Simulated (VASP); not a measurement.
# MgBe (P6mm) in VASP: further runs, part 2 of 2

VASP 6.6.1.

## 3. Relaxation of cell and atoms, PBEsol

Input file INCAR:

```
PREC = Accurate ; ENCUT = 600
EDIFF = 1E-6 ; ISMEAR = 1
SIGMA = 0.2 ; LREAL = F
LASPH = T ; NELM = 60
ALGO = Fast ; ISIF = 3
LWAVE = F ; LCHARG = F
GGA = PS ; IBRION = 2
NSW = 40 ; EDIFFG = -0.01
```

Input file KPOINTS:

```
Automatic mesh
0
Gamma
  13 13 6
```

Input file POSCAR:

```
MgBe
1.0
    2.3995486400      0.0000000000      0.0000000000
   -1.1997743200      2.0780700800      0.0000000000
    0.0000000000      0.0000000000      4.9009135800
Mg Be
1 1
Direct
    0.0000000000      0.0000000000      0.0433479700
    0.0000000000      0.0000000000      0.5905093500
```

Potentials or basis: VASP PAW PBE potentials, release 64 (Mg, Be).

The run is started by

```console
cat potpaw_PBE.64/Mg/POTCAR potpaw_PBE.64/Be/POTCAR > POTCAR
mpirun -np 1 vasp_std > vasp.out
```

OUTCAR:

```text
PREC = Accurate
   ENCUT = 600
   EDIFF = 1E-6
   ISMEAR = 1
   LREAL = F
   LASPH = T
   NELM = 60
   ISIF = 3
   GGA = PS
   IBRION = 2
   NSW = 40
   EDIFFG = -0.01

 ion  position               nearest neighbor table
   1  0.000  0.000  0.043-   2 2.22   2 2.68
   2  0.000  0.000  0.591-   1 2.22   1 2.68

  LATTYP: Found a hexagonal cell.
 ALAT       =     2.3995486400
 C/A-ratio  =     2.0424314383

  Lattice vectors:

 A1 = (   2.3995486400,   0.0000000000,   0.0000000000)
 A2 = (  -1.1997743200,   2.0780700800,   0.0000000000)
 A3 = (   0.0000000000,   0.0000000000,   4.9009135800)

Analysis of symmetry for initial positions (statically):
=====================================================================
 Subroutine PRICEL returns:
 Original cell was already a primitive cell.

 Routine SETGRP: Setting up the symmetry group for a
 hexagonal supercell.

 Subroutine GETGRP returns: Found 12 space group operations
 (whereof 12 operations were pure point group operations)
 out of a pool of 24 trial point group operations.

The static configuration has the point symmetry C_6v.

[... 142 lines left out ...]
   LRPA    =     F    only Hartree local field effects (RPA)
 conjugate gradient relaxation of ions
 non-spin polarized calculation
 RMM-DIIS sequential band-by-band and
 Methfessel and Paxton  Order N= 1 SIGMA  =   0.20
  energy-cutoff  :      600.00
  volume of cell :       24.44
 maximum number of plane-waves:       836
 NGX is ok and might be reduce to    20
   NGX =  9   NGY =  9   NGZ = 19

--------------------------------------- Ionic step        1  -------------------------------------------

 number of electron       4.0000000 magnetization

 Free energy of the ion-electron system (eV)
  ---------------------------------------------------
  ext. energy  EPLUGINS =         0.00000000
  ---------------------------------------------------
  free energy    TOTEN  =        -2.90424017 eV

  energy without entropy =       -2.90567352  energy(sigma->0) =       -2.90471795

 E-fermi :   5.4713     XC(G=0): -10.0012

 val. band max:        5.4019580962   @ k =   0.3846   0.2308   0.0000
 cond. band min:       5.4831816173   @ k =   0.1538   0.1538   0.1667
 fundamental gap:      0.0812235211
 Fermi energy:         5.4713371128

 k-point     1 :       0.0000    0.0000    0.0000
  band No.  band energies     occupation
      1      -4.2200      2.00000
      2       1.0183      2.00000
      3       1.9831      2.00000
      4      16.0628      0.00000
      5      18.6743      0.00000
      6      20.6329      0.00000
[... 422 lines left out ...]
--------------------------------------- Ionic step        7  -------------------------------------------

 number of electron       4.0000000 magnetization

 Free energy of the ion-electron system (eV)
  ---------------------------------------------------
  ext. energy  EPLUGINS =         0.00000000
  ---------------------------------------------------
  free energy    TOTEN  =        -3.84408675 eV

  energy without entropy =       -3.84375051  energy(sigma->0) =       -3.84397467

 E-fermi :   3.0181     XC(G=0):  -8.9034

 val. band max:        3.0013986740   @ k =   0.3077   0.0769   0.0000
 cond. band min:       3.0746906505   @ k =   0.3846   0.1538   0.1667
 fundamental gap:      0.0732919765
 Fermi energy:         3.0181104723

 k-point     1 :       0.0000    0.0000    0.0000
  band No.  band energies     occupation
      1      -4.6985      2.00000
      2      -0.0516      2.00000
      3       0.1215      2.00000
      4      12.5909      0.00000
      5      14.4040      0.00000
      6      14.4227      0.00000
[... 236 lines left out ...]
  FREE ENERGIE OF THE ION-ELECTRON SYSTEM (eV)
  ---------------------------------------------------
  free  energy   TOTEN  =        -3.8440867528 eV

  energy  without entropy=       -3.8437505149  energy(sigma->0) =       -3.84397467

 reached required accuracy - stopping structural energy minimisation
```

CONTCAR:

```text
MgBe
   1.00000000000000
     2.7181664743275529   -0.0000000000000000   -0.0000000000000000
    -1.3590832371637764    2.3540012186822010    0.0000000000000000
    -0.0000000000000000    0.0000000000000000    5.3603191867180442
  Mg              Be
     1     1
Direct
     0.0000000000000000    1.0000000000000000    0.0669179205902042
     1.0000000000000000    0.0000000000000000    0.5669393994097930

  0.00000000E+00  0.00000000E+00  0.00000000E+00
  0.00000000E+00  0.00000000E+00  0.00000000E+00
```

Wall time 48 s (1 thread of Intel Xeon Platinum 8259CL at 2.50GHz (Skylake/Cascade Lake), shared host); peak memory 0.16 GiB.

What came out:

```
Free energy                            : -3.8441 eV
Relaxed volume                         : 17.15 Å³/atom
Relaxed cell                           : a = 2.718 Å, b = 2.718 Å, c = 5.360 Å, α = 90.00°, β = 90.00°, γ = 120.00°
Space group after relaxing (to 0.05 Å) : P6/mmm (No. 191)
Energy gained by relaxing              : 469.9 meV/atom
Ionic steps                            : 7
Pressure after relaxing                : 0.0 GPa
Band gap on the k mesh                 : none (metal or under the smearing width)
```

Step by step:
```
step  energy change (eV)  largest force (eV/Å)  pressure (GPa)  volume (Å³)
   1              0.0000                1.7274           32.42        24.44
   2             -0.9289                0.2562            0.09        34.23
   3             -0.9295                0.2284           -0.41        34.60
   4             -0.9358                0.1432           -0.25        34.47
   5             -0.9398                0.0114            0.08        34.25
   6             -0.9398                0.0076            0.09        34.24
   7             -0.9398                0.0003            0.01        34.30
```

Final structure:
```
Mg Be
1.0
     2.71817    0.00000    0.00000
    -1.35908    2.35400    0.00000
     0.00000    0.00000    5.36032
Mg Be
1 1
Direct
  0.00000 0.00000 0.06692
  0.00000 0.00000 0.56694
```

Caveat: the volume moved by over 15 % at a fixed basis, so the end points are rough; the PAW data sets were made with another functional, which shifts forces and pressure a little.

## 4. The reference run

An earlier run on the cell as given: functional PBE; potentials or basis VASP PAW PBE potentials, release 64 (Mg, Be); cutoff 520 eV; k mesh 13 × 13 × 6; occupations fermi-dirac, width 0.05 eV; no spin polarisation.

* Pressure: 33.7 GPa
* Largest force: 1.735 eV/Å
* Band gap on the k mesh: none (metal or under the smearing width)

## 5. The runs side by side

```tsv
task	level	cell	cutoff (eV)	smearing	gap on the mesh (eV)	pressure (GPa)	relaxed volume (Å³/atom)	largest force (eV/Å)
relaxation of cell and atoms	PBE	relaxed	600	methfessel-paxton 0.2 eV	none	0.0	17.45	0.01
relaxation of cell and atoms	PBEsol	relaxed	600	methfessel-paxton 0.2 eV	none	0.0	17.15	-
single point	PBE	as given	520	fermi-dirac 0.05 eV	none	33.7	-	1.73
```

Alike in all rows: potentials or basis VASP PAW PBE potentials, release 64 (Mg, Be); no spin polarisation; k mesh 13 × 13 × 6.

Caveats: the volume moved by over 15 % at a fixed basis, so the end points are rough (some runs); the PAW data sets were made with another functional, which shifts forces and pressure a little (some runs); the pressure on the cell as given is tens of GPa (some runs); forces of over 1 eV/Å show positions far from the minimum, so gaps and moduli don't describe the material at rest (some runs).

Total energies depend on the potentials used, so only differences within one code and one set of settings carry meaning.
